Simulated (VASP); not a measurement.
# YP (Pm-3m) in VASP: a series of runs

YP is run at these levels: PBEsol; tasks: single point.

Everything below comes from runs of VASP 6.6.1. Logs are shortened: lines on timing, memory, paths and dates and some standing lists are left out, and cuts for length are marked.

### Step 1. The cell of the first run

Symmetry: Pm-3m, No. 221, cubic system. Conventional cell: a = 3.476 Å, b = 3.476 Å, c = 3.476 Å, α = 90.00°, β = 90.00°, γ = 90.00°. Y (site symmetry m-3m) has 8 P at 3.01 Å and 6 Y at 3.48 Å within 4.0 Å. P (site symmetry m-3m) has 8 Y at 3.01 Å and 6 P at 3.48 Å within 4.0 Å.

### Step 2. Single point, PBEsol

File INCAR:

```
PREC = Accurate
ENCUT = 520
EDIFF = 1E-7
ISMEAR = -1
SIGMA = 0.02
LREAL = False
LASPH = True
NELM = 100
ALGO = Normal
ISIF = 2
LWAVE = False
LCHARG = False
GGA = PS
NBANDS = 15
```

File KPOINTS:

```
regular mesh
0
Gamma
  6 6 6
```

File POSCAR:

```
YP
1.0
    3.4760620645      0.0000000000      0.0000000000
    0.0000000000      3.4760620645      0.0000000000
    0.0000000000      0.0000000000      3.4760620645
Y P
1 1
Direct
    0.0000000000      0.0000000000      0.0000000000
    0.5000000000      0.5000000000      0.5000000000
```

Potentials or basis: VASP PAW PBE potentials, release 64 (Y_sv, P).

On the command line:

```console
> cat potpaw_PBE.64/Y_sv/POTCAR potpaw_PBE.64/P/POTCAR > POTCAR
> mpirun -np 1 vasp_std > vasp.out
```

OUTCAR:

```text
PREC = Accurate
   ENCUT = 520
   EDIFF = 1E-7
   ISMEAR = -1
   LREAL = False
   LASPH = True
   NELM = 100
   ISIF = 2
   GGA = PS

 ion  position               nearest neighbor table
   1  0.000  0.000  0.000-   2 3.01   2 3.01   2 3.01   2 3.01   2 3.01   2 3.01   2 3.01   2 3.01

   2  0.500  0.500  0.500-   1 3.01   1 3.01   1 3.01   1 3.01   1 3.01   1 3.01   1 3.01   1 3.01

  LATTYP: Found a simple cubic cell.
 ALAT       =     3.4760620645

  Lattice vectors:

 A1 = (   3.4760620645,   0.0000000000,   0.0000000000)
 A2 = (   0.0000000000,   3.4760620645,   0.0000000000)
 A3 = (   0.0000000000,   0.0000000000,   3.4760620645)

Analysis of symmetry for initial positions (statically):
=====================================================================
 Subroutine PRICEL returns:
 Original cell was already a primitive cell.

 Routine SETGRP: Setting up the symmetry group for a
 simple cubic supercell.

 Subroutine GETGRP returns: Found 48 space group operations
 (whereof 48 operations were pure point group operations)
 out of a pool of 48 trial point group operations.

The static configuration has the point symmetry O_h .

Analysis of symmetry for dynamics (positions and initial velocities):
=====================================================================
 Subroutine PRICEL returns:
 Original cell was already a primitive cell.

 Routine SETGRP: Setting up the symmetry group for a
 simple cubic supercell.

 Subroutine GETGRP returns: Found 48 space group operations
 (whereof 48 operations were pure point group operations)
 out of a pool of 48 trial point group operations.

The dynamic configuration has the point symmetry O_h .

 Subroutine INISYM returns: Found 48 space group operations
 (whereof 48 operations are pure point group operations),
 and found     1 'primitive' translations

----------------------------------------------------------------------------------------

                                     Primitive cell

  volume of cell :      42.0013

  direct lattice vectors                    reciprocal lattice vectors
     3.476062065  0.000000000  0.000000000     0.287681860  0.000000000  0.000000000
     0.000000000  3.476062065  0.000000000     0.000000000  0.287681860  0.000000000
     0.000000000  0.000000000  3.476062065     0.000000000  0.000000000  0.287681860

  length of vectors
     3.476062065  3.476062065  3.476062065     0.287681860  0.287681860  0.287681860

  position of ions in fractional coordinates (direct lattice)
     0.000000000  0.000000000  0.000000000
[... 84 lines left out ...]
   NELECT =      16.0000    total number of electrons
   NUPDOWN=      -1.0000    fix difference up-down
   EMIN   =  10.00;   EMAX   =-10.00  energy-range for DOS
   EFERMI =   0.00;   METHOD = LEGACY
   ISMEAR =    -1;   SIGMA  =   0.02  broadening in eV -4-tet -1-fermi 0-gaus
   EFERMI_NEDOS =   21; number of points for ismear=-14 and -15
   IALGO  =     38    algorithm
   IMIX   =      4    mixing-type and parameters
     AMIX     =   0.40;   BMIX     =  1.00
     AMIX_MAG =   1.60;   BMIX_MAG =  1.00
  volume/ion in A,a.u.               =      21.00       141.72
  Fermi-wavevector in a.u.,A,eV,Ry     =   1.186754  2.242640 19.162236  1.408385
  Thomas-Fermi vector in A             =   2.322920
   LORBIT       =      0    0 simple, 1 ext, 2 COOP (PROOUT), +10 PAW based schemes
   GGA     = PS    functional components
   LHFCALC =     F    Hartree Fock is set to
   AEXX    =    0.0000 exact exchange contribution
   IVDW    =     0    specifies the selected vdW correction
   LEPSILON=     F    determine dielectric tensor
   LRPA    =     F    only Hartree local field effects (RPA)
 non-spin polarized calculation
  energy-cutoff  :      520.00
  volume of cell :       42.00
 maximum number of plane-waves:      1146
 NGX is ok and might be reduce to    28
   NGX = 13   NGY = 13   NGZ = 13

 number of electron      16.0000000 magnetization

 Free energy of the ion-electron system (eV)
  ---------------------------------------------------
  ext. energy  EPLUGINS =         0.00000000
  ---------------------------------------------------
  free energy    TOTEN  =       -14.84579386 eV

  energy without entropy =      -14.84456482  energy(sigma->0) =      -14.84517934

 E-fermi :   5.6641     XC(G=0): -10.6772

 val. band max:        5.5969904843   @ k =   0.3333   0.3333   0.0000
 cond. band min:       5.7001364880   @ k =   0.5000   0.5000   0.1667
 fundamental gap:      0.1031460037
 Fermi energy:         5.6641063554

 k-point     1 :       0.0000    0.0000    0.0000
  band No.  band energies     occupation
      1     -37.0804      2.00000
      2     -16.9178      2.00000
      3     -16.9178      2.00000
      4     -16.9178      2.00000
      5      -5.5403      2.00000
      6       4.7450      2.00000
      7       4.7450      2.00000
      8       5.8541      0.00015
      9       5.8541      0.00015
     10       5.8541      0.00015
     11       9.6291      0.00000
     12       9.6291      0.00000
     13       9.6291      0.00000
     14       9.6724      0.00000
[... 329 lines left out ...]
      2     -17.2265      2.00000
      3     -17.2265      2.00000
      4     -17.2265      2.00000
      5      -2.3764      2.00000
      6       1.3784      2.00000
      7       1.3784      2.00000
      8       1.3784      2.00000
      9       9.7231      0.00000
     10       9.7231      0.00000
     11       9.7231      0.00000
     12      11.6582      0.00000
     13      11.6582      0.00000
     14      12.8999      0.00000
     15      12.8999      0.00000

------------------------ aborting loop because EDIFF is reached ----------------------------------------

  FORCE on cell =-STRESS in cart. coord.  units (eV):
  Direction    XX          YY          ZZ          XY          YZ          ZX
  --------------------------------------------------------------------------------------
  -------------------------------------------------------------------------------------
  Total       -0.8944926     -0.8944926     -0.8944926      0.0000000      0.0000000      0.0000000
  in kB      -34.1212363    -34.1212363    -34.1212363      0.0000000      0.0000000      0.0000000
  external PRESSURE =     -34.1212363 kB  Pullay stress =       0.0000000 kB

 VOLUME and BASIS-vectors are now :
 -----------------------------------------------------------------------------
  energy-cutoff  :      520.00
  volume of cell :       42.00
      direct lattice vectors                 reciprocal lattice vectors
     3.476062065  0.000000000  0.000000000     0.287681860  0.000000000  0.000000000
     0.000000000  3.476062065  0.000000000     0.000000000  0.287681860  0.000000000
     0.000000000  0.000000000  3.476062065     0.000000000  0.000000000  0.287681860

 POSITION                                       TOTAL-FORCE (eV/Angst)
 -----------------------------------------------------------------------------------
      0.00000      0.00000      0.00000         0.000000      0.000000      0.000000
      1.73803      1.73803      1.73803         0.000000      0.000000      0.000000
 -----------------------------------------------------------------------------------
    total drift:                               -0.000000      0.000000      0.000000

  FREE ENERGIE OF THE ION-ELECTRON SYSTEM (eV)
  ---------------------------------------------------
  free  energy   TOTEN  =       -14.8457938585 eV

  energy  without entropy=      -14.8445648227  energy(sigma->0) =      -14.84517934
```

OSZICAR:

```text
N       E                     dE             d eps       ncg     rms          rms(c)
DAV:   1     0.393860527964E+02    0.39386E+02   -0.77051E+03   600   0.101E+03
DAV:   2    -0.140876656976E+02   -0.53474E+02   -0.50743E+02   824   0.191E+02
DAV:   3    -0.161563254156E+02   -0.20687E+01   -0.20540E+01   833   0.283E+01
DAV:   4    -0.162050655133E+02   -0.48740E-01   -0.48735E-01   750   0.427E+00
DAV:   5    -0.162061928435E+02   -0.11273E-02   -0.11273E-02   808   0.506E-01    0.240E+01
DAV:   6    -0.148999949621E+02    0.13062E+01   -0.13890E+00   656   0.785E+00    0.197E+01
DAV:   7    -0.148526896155E+02    0.47305E-01   -0.27439E-01   877   0.322E+00    0.995E+00
DAV:   8    -0.148472415147E+02    0.54481E-02   -0.57399E-02   740   0.130E+00    0.521E-01
DAV:   9    -0.148459244511E+02    0.13171E-02   -0.50453E-03   707   0.380E-01    0.279E-01
DAV:  10    -0.148458273530E+02    0.97098E-04   -0.90548E-04   629   0.269E-01    0.102E-01
DAV:  11    -0.148457948219E+02    0.32531E-04   -0.12930E-04   649   0.975E-02    0.482E-02
DAV:  12    -0.148457941703E+02    0.65169E-06   -0.75269E-06   822   0.221E-02    0.132E-02
DAV:  13    -0.148457943701E+02   -0.19986E-06   -0.11008E-06   705   0.754E-03    0.163E-02
DAV:  14    -0.148457939235E+02    0.44660E-06   -0.24502E-07   614   0.444E-03    0.161E-03
DAV:  15    -0.148457938585E+02    0.65049E-07   -0.14005E-08   328   0.930E-04
   1 F= -.14845794E+02 E0= -.14845179E+02  d E =-.122904E-02
```

Wall time 13 s (1 thread of Intel Xeon Platinum 8488C (Sapphire Rapids), shared host); peak memory 0.17 GiB.

What came out:

```
Free energy            : -14.8458 eV
Pressure               : -3.4 GPa
Band gap on the k mesh : zero (band 8 reaches 5.85 eV, above the bottom of band 9 at 5.50 eV)
```

Caveat: the PAW data sets were made with another functional, which shifts forces and pressure a little.

### Step 3. Single point, PBEsol

File INCAR:

```
  PREC = Accurate
  ENCUT = 520
  EDIFF = 1E-6
  ISMEAR = 0
  SIGMA = 0.2
  LREAL = False
  LASPH = True
  NELM = 80
  ALGO = Normal
  ISIF = 2
  LWAVE = False
  LCHARG = True
  GGA = PS
  LELF = True
  LVHAR = True
  NBANDS = 15
```

KPOINTS is that of step 2.

POSCAR is that of step 2.

Potentials or basis: VASP PAW PBE potentials, release 64 (Y_sv, P).

On the command line:

```console
> cat potpaw_PBE.64/Y_sv/POTCAR potpaw_PBE.64/P/POTCAR > POTCAR
> mpirun -np 1 vasp_std > vasp.out
```

OUTCAR:

```text
PREC = Accurate
   ENCUT = 520
   EDIFF = 1E-6
   ISMEAR = 0
   LREAL = False
   LASPH = True
   NELM = 80
   ISIF = 2
   GGA = PS

 ion  position               nearest neighbor table
   1  0.000  0.000  0.000-   2 3.01   2 3.01   2 3.01   2 3.01   2 3.01   2 3.01   2 3.01   2 3.01

   2  0.500  0.500  0.500-   1 3.01   1 3.01   1 3.01   1 3.01   1 3.01   1 3.01   1 3.01   1 3.01

  LATTYP: Found a simple cubic cell.
 ALAT       =     3.4760620645

  Lattice vectors:

 A1 = (   3.4760620645,   0.0000000000,   0.0000000000)
 A2 = (   0.0000000000,   3.4760620645,   0.0000000000)
 A3 = (   0.0000000000,   0.0000000000,   3.4760620645)

Analysis of symmetry for initial positions (statically):
=====================================================================
 Subroutine PRICEL returns:
 Original cell was already a primitive cell.

 Routine SETGRP: Setting up the symmetry group for a
 simple cubic supercell.

 Subroutine GETGRP returns: Found 48 space group operations
 (whereof 48 operations were pure point group operations)
 out of a pool of 48 trial point group operations.

The static configuration has the point symmetry O_h .

Analysis of symmetry for dynamics (positions and initial velocities):
=====================================================================
 Subroutine PRICEL returns:
 Original cell was already a primitive cell.

 Routine SETGRP: Setting up the symmetry group for a
 simple cubic supercell.

 Subroutine GETGRP returns: Found 48 space group operations
 (whereof 48 operations were pure point group operations)
 out of a pool of 48 trial point group operations.

The dynamic configuration has the point symmetry O_h .

 Subroutine INISYM returns: Found 48 space group operations
 (whereof 48 operations are pure point group operations),
 and found     1 'primitive' translations

----------------------------------------------------------------------------------------

                                     Primitive cell

  volume of cell :      42.0013

[... 113 lines left out ...]
   LRPA    =     F    only Hartree local field effects (RPA)
 non-spin polarized calculation
 Gauss-broadening in eV      SIGMA  =   0.20
  energy-cutoff  :      520.00
  volume of cell :       42.00
 maximum number of plane-waves:      1146
 NGX is ok and might be reduce to    28
   NGX = 13   NGY = 13   NGZ = 13

 number of electron      16.0000000 magnetization

 Free energy of the ion-electron system (eV)
  ---------------------------------------------------
  ext. energy  EPLUGINS =         0.00000000
  ---------------------------------------------------
  free energy    TOTEN  =       -14.85829238 eV

  energy without entropy =      -14.82985304  energy(sigma->0) =      -14.84407271

 E-fermi :   5.6429     XC(G=0): -10.6799

 val. band max:        5.5824431341   @ k =   0.3333   0.3333   0.0000
 cond. band min:       5.7045294700   @ k =   0.5000   0.5000   0.1667
 fundamental gap:      0.1220863358
 Fermi energy:         5.6428705481

 k-point     1 :       0.0000    0.0000    0.0000
  band No.  band energies     occupation
      1     -37.0575      2.00000
      2     -16.8961      2.00000
      3     -16.8961      2.00000
      4     -16.8961      2.00000
      5      -5.5620      2.00000
      6       4.7506      2.00000
      7       4.7506      2.00000
      8       5.8317      0.18173
      9       5.8317      0.18173
     10       5.8317      0.18173
     11       9.6421      0.00000
     12       9.6421      0.00000
     13       9.6421      0.00000
     14       9.6620      0.00000
[... 329 lines left out ...]
      2     -17.2053      2.00000
      3     -17.2053      2.00000
      4     -17.2053      2.00000
      5      -2.4073      2.00000
      6       1.3673      2.00000
      7       1.3673      2.00000
      8       1.3673      2.00000
      9       9.7208      0.00000
     10       9.7208      0.00000
     11       9.7208      0.00000
     12      11.6770      0.00000
     13      11.6770      0.00000
     14      12.9009      0.00000
     15      12.9009      0.00000

------------------------ aborting loop because EDIFF is reached ----------------------------------------

  FORCE on cell =-STRESS in cart. coord.  units (eV):
  Direction    XX          YY          ZZ          XY          YZ          ZX
  --------------------------------------------------------------------------------------
  -------------------------------------------------------------------------------------
  Total       -0.8995607     -0.8995607     -0.8995607      0.0000000      0.0000000     -0.0000000
  in kB      -34.3145648    -34.3145648    -34.3145648      0.0000000      0.0000000     -0.0000000
  external PRESSURE =     -34.3145648 kB  Pullay stress =       0.0000000 kB

 VOLUME and BASIS-vectors are now :
 -----------------------------------------------------------------------------
  energy-cutoff  :      520.00
  volume of cell :       42.00
      direct lattice vectors                 reciprocal lattice vectors
     3.476062065  0.000000000  0.000000000     0.287681860  0.000000000  0.000000000
     0.000000000  3.476062065  0.000000000     0.000000000  0.287681860  0.000000000
     0.000000000  0.000000000  3.476062065     0.000000000  0.000000000  0.287681860

 POSITION                                       TOTAL-FORCE (eV/Angst)
 -----------------------------------------------------------------------------------
      0.00000      0.00000      0.00000         0.000000      0.000000      0.000000
      1.73803      1.73803      1.73803         0.000000      0.000000      0.000000
 -----------------------------------------------------------------------------------
    total drift:                               -0.000000      0.000000      0.000000

  FREE ENERGIE OF THE ION-ELECTRON SYSTEM (eV)
  ---------------------------------------------------
  free  energy   TOTEN  =       -14.8582923813 eV

  energy  without entropy=      -14.8298530390  energy(sigma->0) =      -14.84407271
```

OSZICAR:

```text
N       E                     dE             d eps       ncg     rms          rms(c)
DAV:   1     0.393799550547E+02    0.39380E+02   -0.77051E+03   600   0.101E+03
DAV:   2    -0.140900350544E+02   -0.53470E+02   -0.50722E+02   824   0.191E+02
DAV:   3    -0.161586257110E+02   -0.20686E+01   -0.20536E+01   833   0.283E+01
DAV:   4    -0.162073633715E+02   -0.48738E-01   -0.48733E-01   750   0.427E+00
DAV:   5    -0.162084906806E+02   -0.11273E-02   -0.11273E-02   808   0.506E-01    0.240E+01
DAV:   6    -0.149097472430E+02    0.12987E+01   -0.13830E+00   656   0.783E+00    0.198E+01
DAV:   7    -0.148674358295E+02    0.42311E-01   -0.27230E-01   877   0.321E+00    0.996E+00
DAV:   8    -0.148644326223E+02    0.30032E-02   -0.77539E-02   684   0.154E+00    0.520E-01
DAV:   9    -0.148604132770E+02    0.40193E-02   -0.21403E-02   666   0.865E-01    0.378E-01
DAV:  10    -0.148585955402E+02    0.18177E-02   -0.54147E-03   665   0.561E-01    0.175E-01
DAV:  11    -0.148582926829E+02    0.30286E-03   -0.54826E-04   670   0.192E-01    0.107E-01
DAV:  12    -0.148582928043E+02   -0.12145E-06   -0.59325E-05   740   0.542E-02    0.654E-02
DAV:  13    -0.148582923813E+02    0.42300E-06   -0.21892E-06   705   0.115E-02
   1 F= -.14858292E+02 E0= -.14844073E+02  d E =-.284393E-01
```

Run time: 12 s. Hardware: 1 thread of Intel Xeon Platinum 8488C (Sapphire Rapids), shared host; peak memory 0.17 GiB.

What came out:

```
Free energy            : -14.8583 eV
Pressure               : -3.4 GPa
Band gap on the k mesh : zero (band 8 reaches 5.83 eV, above the bottom of band 9 at 5.50 eV)
```

Caveat: the PAW data sets were made with another functional, which shifts forces and pressure a little.

(Continued in part 2 of 2.)
